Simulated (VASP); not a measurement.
Method: PBE GGA, VASP's PBE PAW potentials (set 64) (plane waves; VASP).

Input for VASP

### KPOINTS
```
Automatic mesh
0
gamma
 10 10 10
```

File POSCAR:
```
ZrC
1
    0.0000000000     2.3564350000     2.3564350000
    2.3564350000     0.0000000000     2.3564350000
    2.3564350000     2.3564350000     0.0000000000
Zr C
1 1
Direct
 -0.0044370000  -0.0017530000  -0.0049520000
  0.5044370000   0.5017530000   0.5049520000
```

### INCAR
```
! general
SYSTEM =ZrC
PREC   =Accurate
ENCUT  =400
LREAL  =.FALSE.
LASPH  =.TRUE.

! electronic loop
EDIFF  =1E-6
NELM   =100
ALGO   =Normal
LMAXMIX=4

! smearing
ISMEAR =0
SIGMA  =0.1

! functional
GGA    =PE

! ions
ISIF   =2

! output
LWAVE  =.FALSE.
LCHARG =.FALSE.
```

POTCAR, in this order: Zr_sv C (PBE.64 set). Program: vasp_std.

Question: What will the output report for the number of irreducible k-points (NKPTS), largest plane-wave count, number of space-group operations, FFT grid (NGX, NGY, NGZ)?

Answer: 
| Property | Value |
|---|---|
| number of irreducible k-points (NKPTS) | 504 |
| largest plane-wave count | 531 |
| number of space-group operations | 1 |
| FFT grid (NGX, NGY, NGZ) | 24 × 24 × 24 |

The structure comes from a computed database's ZrC entry; how it stands against other phases isn't given here. The cell was not relaxed at this level, atoms are displaced from their ideal sites.
